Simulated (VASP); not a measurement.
A run of VASP 6.6.1 is set up as follows.

File INCAR:

```
SYSTEM = ZnSe4O8
PREC     = Accurate       ! precision mode
ENCUT    = 520            ! plane-wave cutoff, eV
EDIFF    = 1E-7           ! SCF threshold, eV
ISMEAR   = -1             ! smearing method
SIGMA    = 0.05           ! smearing width, eV
LREAL    = .False.        ! projectors in reciprocal space
LASPH    = .True.         ! aspherical terms in the spheres
NELM     = 100            ! most SCF steps
ALGO     = Fast           ! electronic algorithm
ISIF     = 2              ! what is computed and relaxed
LWAVE    = .False.        ! write WAVECAR
LCHARG   = .False.        ! write CHGCAR
GGA      = PE             ! functional
NBANDS   = 54             ! bands
```

KPOINTS

```
Automatic mesh
0
Gamma
  3 3 2
  0 0 0
```

File POSCAR:

```
ZnSe4O8
1.0
    5.2293890000      0.0062170000     -0.0412650000
    0.0054800000      4.6979130000     -0.0252800000
   -0.0612680000     -0.0425870000      7.8640340000
O Se Zn
8 4 1
Direct
    0.2754341176      0.1704701912      0.8393993814
    0.6949592583      0.8817676017      0.3573870076
    0.7633655841      0.0858964873      0.8491104876
    0.2717068451      0.8849119758      0.3203483807
    0.5732040157      0.6090179978      0.9745738941
    0.4679097485      0.3970348045      0.4501834981
    0.9936209238      0.6802559571      0.6941002084
    0.0037503663      0.3299708606      0.1085944468
    0.5065636385      0.2409191632      1.0110262475
    0.4804876126      0.7461763376      0.5268440675
   -0.0039749501      0.1174376329      0.3460696885
    1.0182096580      0.8810719968      0.8821188873
    0.9794427842      0.6768718354      0.1929976430
```

Potentials or basis: VASP PAW PBE potentials, release 64 (O, Se, Zn).

The run is started by

```bash
$ cat potpaw_PBE.64/O/POTCAR potpaw_PBE.64/Se/POTCAR potpaw_PBE.64/Zn/POTCAR > POTCAR
$ mpirun -np 1 vasp_std > vasp.out
```

What does it give for the pressure?

2.7 GPa.

Predict the largest force.

3.517 eV/Å.

Predict the band gap on the k mesh.

0.45 eV, indirect (least direct gap 0.53 eV).

Forces on the atoms (eV/Å):
```
O    0.723 -0.019  0.172
O    1.523 -0.613  0.844
O   -2.421  1.647 -0.674
O   -0.877 -0.257  1.428
O   -1.292 -3.159  0.604
O    0.129  2.097  1.092
O    0.571  1.670  1.597
O    0.783 -1.115  0.808
Se   0.572  3.022 -1.706
Se  -0.016 -2.477 -1.313
Se  -0.466  0.621 -1.057
Se   1.469 -2.383 -1.911
Zn  -0.698  0.966  0.116
```

Caveat: the k mesh is coarse (spacing up to 0.45 Å⁻¹), so the values aren't converged.

The PBE single point behind this (13 atoms in its input) took 99 s on one MPI rank of Intel Xeon 6975P-C (Granite Rapids). The host was shared with other jobs, which can slow a run.
